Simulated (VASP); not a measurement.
```
Mn
1.0
   -1.37173     1.37173     1.37173
    1.37173    -1.37173     1.37173
    1.37173     1.37173    -1.37173
Mn
1
Cartesian
  0.00000   0.00000   0.00000
```

All values below come from PBEsol GGA, VASP's PBE PAW potentials (set 64) (plane waves; VASP). Numerical set-up: 400 eV cut-off, 21×21×21 Γ-centred mesh, tetrahedra with Blöchl corrections, potentials Mn_pv.

Task: What does the run give for the energy per atom (σ→0), band gap (on the k-mesh) with the smallest direct gap where there is one?

Result: 
```yaml
band gap (on the k-mesh): none (metal, semimetal or under 0.01 eV)
energy per atom (σ→0): -9.588 eV/atom
```

Only differences to runs with the same potentials and settings are physical.

The structure was generated: Mn was put into the bcc type (Im-3m), which need not be its known phase. It was relaxed first, which changed the volume by -10 %. The run is not spin-polarised, so no magnetic state was tried.
